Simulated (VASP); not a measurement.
# Nb2CSO in VASP: single point with PBE+D3(BJ)

Aim: the single point of Nb2CSO with PBE+D3(BJ).

All numbers are computed with VASP 6.6.1; they aren't measurements. Logs are shortened: lines on timing, memory, paths and dates and some standing lists are left out, and cuts for length are marked.

## 1. The cell of the first run

The cell holds a slab with vacuum, 10 atoms: a = 3.177 Å, b = 3.177 Å, c = 30.647 Å, α = 90.00°, β = 90.00°, γ = 120.00°.

## 2. Single point, PBE+D3(BJ)

INCAR reads:

```
SYSTEM = Nb2CSO
ALGO = Normal ; DIPOL = 0.5 0.5 0.500
EDIFF = 1E-6 ; EFIELD = 0.05
ENCUT = 520 ; GGA = PE
IDIPOL = 3 ; ISIF = 2
ISMEAR = -1 ; IVDW = 12
LASPH = .TRUE. ; LCHARG = .FALSE.
LDIPOL = .TRUE. ; LREAL = .FALSE.
LWAVE = .FALSE. ; NBANDS = 53
NELM = 80 ; PREC = Accurate
SIGMA = 0.02585
```

KPOINTS reads:

```
k-points
0
G
  18 18 1
  0 0 0
```

POSCAR reads:

```
Nb2CSO
1.0
    3.1765097230      0.0000000000      0.0000000000
   -1.5882548615      2.7509381154      0.0000000000
    0.0000000000      0.0000000000     30.6469198001
S Nb C O
2 4 2 2
Direct
    0.3333333333      0.6666666667      0.2936673590
    0.6666666667      0.3333333333      0.7063326410
    0.6666666667      0.3333333333      0.3480284419
    0.3333333333      0.6666666667      0.4281554842
    0.0000000000      0.0000000000      0.6519959876
    0.6666666667      0.3333333333      0.5716672874
    0.0000000000      0.0000000000      0.3880797338
    0.3333333333      0.6666666667      0.6118635792
    0.6666666667      0.3333333333      0.4622200535
    0.0000000000      0.0000000000      0.5380855822
```

Potentials or basis: VASP PAW PBE potentials, release 64 (S, Nb_sv, C, O).

Run with:

```
> cat potpaw_PBE.64/S/POTCAR potpaw_PBE.64/Nb_sv/POTCAR potpaw_PBE.64/C/POTCAR potpaw_PBE.64/O/POTCAR > POTCAR
> mpirun -np 1 vasp_std > vasp.out
```

OUTCAR:

```text
SYSTEM = Nb2CSO
   EDIFF = 1E-6
   ENCUT = 520
   GGA = PE
   ISIF = 2
   ISMEAR = -1
   IVDW = 12
   LASPH = .TRUE.
   LREAL = .FALSE.
   NELM = 80
   PREC = Accurate
 IVDW          = 12

 ion  position               nearest neighbor table
   1  0.333  0.667  0.294-   3 2.48   3 2.48   3 2.48
   2  0.667  0.333  0.706-   5 2.48   5 2.48   5 2.48
   3  0.667  0.333  0.348-   7 2.21   7 2.21   7 2.21   1 2.48   1 2.48   1 2.48
   4  0.333  0.667  0.428-   9 2.11   9 2.11   9 2.11   7 2.21   7 2.21   7 2.21
   5  0.000  0.000  0.652-   8 2.21   8 2.21   8 2.21   2 2.48   2 2.48   2 2.48
   6  0.667  0.333  0.572-  10 2.10  10 2.10  10 2.10   8 2.21   8 2.21   8 2.21
   7  0.000  0.000  0.388-   3 2.21   3 2.21   3 2.21   4 2.21   4 2.21   4 2.21
   8  0.333  0.667  0.612-   5 2.21   5 2.21   5 2.21   6 2.21   6 2.21   6 2.21
   9  0.667  0.333  0.462-   4 2.11   4 2.11   4 2.11
  10  0.000  0.000  0.538-   6 2.10   6 2.10   6 2.10

  LATTYP: Found a hexagonal cell.
 ALAT       =     3.1765097230
 C/A-ratio  =     9.6479855164

  Lattice vectors:

 A1 = (   3.1765097230,   0.0000000000,   0.0000000000)
 A2 = (  -1.5882548615,   2.7509381154,   0.0000000000)
 A3 = (   0.0000000000,   0.0000000000,  30.6469198001)

Analysis of symmetry for initial positions (statically):
=====================================================================
 Subroutine PRICEL returns:
 Original cell was already a primitive cell.

 Routine SETGRP: Setting up the symmetry group for a
 hexagonal supercell.

 Subroutine GETGRP returns: Found  6 space group operations
 (whereof  6 operations were pure point group operations)
 out of a pool of 24 trial point group operations.

The static configuration has the point symmetry C_3v.

Analysis of symmetry for dynamics (positions and initial velocities):
=====================================================================
 An external electric field (EFIELD) may reduce the allowed symmetry operations
 Subroutine PRICEL returns:
 Original cell was already a primitive cell.

 Routine SETGRP: Setting up the symmetry group for a
 hexagonal supercell.

 Subroutine GETGRP returns: Found  6 space group operations
 (whereof  6 operations were pure point group operations)
 out of a pool of 24 trial point group operations.

The dynamic configuration has the point symmetry C_3v.

 Subroutine INISYM returns: Found  6 space group operations
 (whereof  6 operations are pure point group operations),
 and found     1 'primitive' translations

----------------------------------------------------------------------------------------

                                     Primitive cell

  volume of cell :     267.8045

  direct lattice vectors                    reciprocal lattice vectors
     3.176509723  0.000000000  0.000000000     0.314810936  0.181756179  0.000000000
    -1.588254862  2.750938115  0.000000000     0.000000000  0.363512358  0.000000000
     0.000000000  0.000000000 30.646919800     0.000000000  0.000000000  0.032629707

  length of vectors
     3.176509723  3.176509723 30.646919800     0.363512358  0.363512358  0.032629707

  position of ions in fractional coordinates (direct lattice)
     0.333333333  0.666666667  0.293667359
     0.666666667  0.333333333  0.706332641
     0.666666667  0.333333333  0.348028442
     0.333333333  0.666666667  0.428155484
     0.000000000  0.000000000  0.651995988
     0.666666667  0.333333333  0.571667287
     0.000000000  0.000000000  0.388079734
     0.333333333  0.666666667  0.611863579
     0.666666667  0.333333333  0.462220053
     0.000000000  0.000000000  0.538085582

  ion indices of the primitive-cell ions
   primitive index   ion index
                 1           1
                 2           2
                 3           3
                 4           4
                 5           5
                 6           6
                 7           7
                 8           8
                 9           9
                10          10

----------------------------------------------------------------------------------------

 KPOINTS: k-points

Automatic generation of k-mesh.
 Grid dimensions read from file:
 generate k-points for:   18   18    1

 Generating k-lattice:

  Cartesian coordinates                     Fractional coordinates (reciprocal lattice)
     0.017489496  0.010097565  0.000000000     0.055555556  0.000000000  0.000000000
     0.000000000  0.020195131  0.000000000     0.000000000  0.055555556  0.000000000
     0.000000000  0.000000000  0.032629707     0.000000000  0.000000000  1.000000000

  Length of vectors
     0.020195131  0.020195131  0.032629707

  Shift w.r.t. Gamma in fractional coordinates (k-lattice)
     0.000000000  0.000000000  0.000000000

 Subroutine IBZKPT returns following result:
 ===========================================

 Found     37 irreducible k-points:

 Following reciprocal coordinates:
            Coordinates               Weight
  0.000000  0.000000  0.000000      1.000000
  0.055556  0.000000  0.000000      6.000000
  0.111111  0.000000  0.000000      6.000000
  0.166667  0.000000  0.000000      6.000000
  0.222222 -0.000000  0.000000      6.000000
  0.277778  0.000000  0.000000      6.000000
[... 16 lines left out ...]
  0.333333  0.111111  0.000000     12.000000
  0.388889  0.111111  0.000000     12.000000
 [... further k-points ...]
   k-points           NKPTS =     37   k-points in BZ     NKDIM =     37   number of bands    NBANDS=     53
   number of dos      NEDOS =    301   number of ions     NIONS =     10
   total plane-waves  NPLWV = 138240
   dimension x,y,z NGX =    24 NGY =   24 NGZ =  240
   dimension x,y,z NGXF=    48 NGYF=   48 NGZF=  480
   ions per type =               2   4   2   2
   NGX,Y,Z   is equivalent  to a cutoff of  12.56, 12.56, 13.02 a.u.
   NGXF,Y,Z  is equivalent  to a cutoff of  25.12, 25.12, 26.04 a.u.
 SYSTEM =  Nb2CSO
   PREC   = accura    normal or accurate (medium, high low for compatibility)
   ISTART =      0    job   : 0-new  1-cont  2-samecut
   ICHARG =      2    charge: 1-file 2-atom 10-const
   ISPIN  =      1    spin polarized calculation?
   LNONCOLLINEAR =      F non collinear calculations
   LSORBIT =      F    spin-orbit coupling
   LASPH  =      T    aspherical Exc in radial PAW
   ENCUT  =  520.0 eV  38.22 Ry    6.18 a.u.   5.91  5.91 56.98*2*pi/ulx,y,z
   NELM   =     80;   NELMIN=  2; NELMDL= -5     # of ELM steps
   EDIFF  = 0.1E-05   stopping-criterion for ELM
   LREAL  =      F    real-space projection
   EDIFFG = 0.1E-04   stopping-criterion for IOM
   NSW    =      0    number of steps for IOM
   IBRION =     -1    ionic relax: 0-MD 1-quasi-New 2-CG
   NFREE  =      0    steps in history (QN), initial steepest desc. (CG)
   ISIF   =      2    stress and relaxation
   ISYM   =      2    0-nonsym 1-usesym 2-fastsym
   POTIM  = 0.5000    time-step for ionic-motion
   TEBEG  =    0.0;   TEEND  =   0.0 temperature during run
   PSTRESS=    0.0 pullay stress
   NELECT =      84.0000    total number of electrons
   NUPDOWN=      -1.0000    fix difference up-down
   EMIN   =  10.00;   EMAX   =-10.00  energy-range for DOS
   EFERMI =   0.00;   METHOD = LEGACY
   ISMEAR =    -1;   SIGMA  =   0.03  broadening in eV -4-tet -1-fermi 0-gaus
   EFERMI_NEDOS =   21; number of points for ismear=-14 and -15
   IALGO  =     38    algorithm
   IMIX   =      4    mixing-type and parameters
     AMIX     =   0.40;   BMIX     =  1.00
     AMIX_MAG =   1.60;   BMIX_MAG =  1.00
  volume/ion in A,a.u.               =      26.78       180.72
  Fermi-wavevector in a.u.,A,eV,Ry     =   1.112317  2.101975 16.833802  1.237250
  Thomas-Fermi vector in A             =   2.248890
   LORBIT       =      0    0 simple, 1 ext, 2 COOP (PROOUT), +10 PAW based schemes
   GGA     = PE    functional components
   LHFCALC =     F    Hartree Fock is set to
   AEXX    =    0.0000 exact exchange contribution
   IVDW    =    12    specifies the selected vdW correction
   LEPSILON=     F    determine dielectric tensor
   LRPA    =     F    only Hartree local field effects (RPA)
 non-spin polarized calculation
  energy-cutoff  :      520.00
  volume of cell :      267.80
 maximum number of plane-waves:      7254
 NGX is ok and might be reduce to    24
   NGX = 11   NGY = 11   NGZ =113

 dipolmoment           0.000000      0.000000     -0.071490 electrons x Angstroem

 number of electron      83.9999994 magnetization

 dipolmoment           0.000000      0.000000      0.034770 electrons x Angstroem

 Free energy of the ion-electron system (eV)
  ---------------------------------------------------
  ext. energy  EPLUGINS =         0.00000000
  ---------------------------------------------------
  free energy    TOTEN  =       -90.08782031 eV

  energy without entropy =      -90.08235177  energy(sigma->0) =      -90.08508604

 E-fermi :   1.9272     XC(G=0):  -6.2237

 val. band max:        1.9203177211   @ k =   0.0556   0.0556   0.0000
 cond. band min:       1.9483881356   @ k =   0.1111   0.1111   0.0000
 fundamental gap:      0.0280704144
 Fermi energy:         1.9272117094

 k-point     1 :       0.0000    0.0000    0.0000
  band No.  band energies     occupation
      1     -54.3359      2.00000
      2     -54.3177      2.00000
      3     -53.5490      2.00000
      4     -53.5489      2.00000
      5     -30.5533      2.00000
      6     -30.5389      2.00000
[... 45 lines left out ...]
     52       4.3389      0.00000
     53       4.8602      0.00000
[... 1286 lines left out ...]
     52       4.9877      0.00000
     53       5.6125      0.00000

 [... further k-points ...]

------------------------ aborting loop because EDIFF is reached ----------------------------------------

 vacuum level on the upper side and lower side of the slab       (xc-potential included)        -0.541         0.214

 Edisp (eV)   -3.56172

 E8    (eV) :    -1.5570

  FORCE on cell =-STRESS in cart. coord.  units (eV):
  Direction    XX          YY          ZZ          XY          YZ          ZX
  --------------------------------------------------------------------------------------
  -------------------------------------------------------------------------------------
  Total      -0.32286    -0.32286    -0.47267    -0.00000    -0.00000     0.00000
  in kB      -1.93156    -1.93156    -2.82781    -0.00000    -0.00000     0.00000
  external pressure =       -2.23 kB  Pullay stress =        0.00 kB

 VOLUME and BASIS-vectors are now :
 -----------------------------------------------------------------------------
  energy-cutoff  :      520.00
  volume of cell :      267.80
      direct lattice vectors                 reciprocal lattice vectors
     3.176509723  0.000000000  0.000000000     0.314810936  0.181756179  0.000000000
    -1.588254862  2.750938115  0.000000000     0.000000000  0.363512358  0.000000000
     0.000000000  0.000000000 30.646919800     0.000000000  0.000000000  0.032629707

 POSITION                                       TOTAL-FORCE (eV/Angst)
 -----------------------------------------------------------------------------------
     -0.00000      1.83396      9.00000         0.000000     -0.000000      0.052626
      1.58825      0.91698     21.64692         0.000000     -0.000000     -0.046117
      1.58825      0.91698     10.66600        -0.000000      0.000000     -0.006047
     -0.00000      1.83396     13.12165        -0.000000     -0.000000     -0.000730
      0.00000      0.00000     19.98167         0.000000     -0.000000     -0.007120
      1.58825      0.91698     17.51984        -0.000000      0.000000      0.010171
      0.00000      0.00000     11.89345         0.000000     -0.000000     -0.028530
     -0.00000      1.83396     18.75173         0.000000     -0.000000      0.030178
      1.58825      0.91698     14.16562        -0.000000      0.000000     -0.018521
      0.00000      0.00000     16.49067         0.000000     -0.000000      0.014090
 -----------------------------------------------------------------------------------
    total drift:                               -0.000001      0.000000      0.001536

  FREE ENERGIE OF THE ION-ELECTRON SYSTEM (eV)
  ---------------------------------------------------
  free  energy   TOTEN  =       -93.6495431929 eV

  energy  without entropy=      -93.6440746495  energy(sigma->0) =      -93.64680892

 vacuum level on the upper side and lower side of the slab         6.867         7.607
```

Wall time 45 min (1 thread of Intel Xeon Platinum 8259CL at 2.50GHz (Skylake/Cascade Lake), shared host); peak memory 0.64 GiB.

What came out:

```
Free energy                : -93.6495 eV
Largest force              : 0.053 eV/Å
Band gap on the k mesh     : zero (bands 42 and 43 overlap by 0.93 eV)
Dispersion energy per atom : -0.356 eV
```

Forces on the atoms (eV/Å):
```
S    0.000  0.000  0.053
S    0.000  0.000 -0.046
Nb   0.000  0.000 -0.006
Nb   0.000  0.000 -0.001
Nb   0.000  0.000 -0.007
Nb   0.000  0.000  0.010
C    0.000  0.000 -0.029
C    0.000  0.000  0.030
O    0.000  0.000 -0.019
O    0.000  0.000  0.014
```

The gap in the log of VASP goes by the Fermi energy; the results here count the filled bands.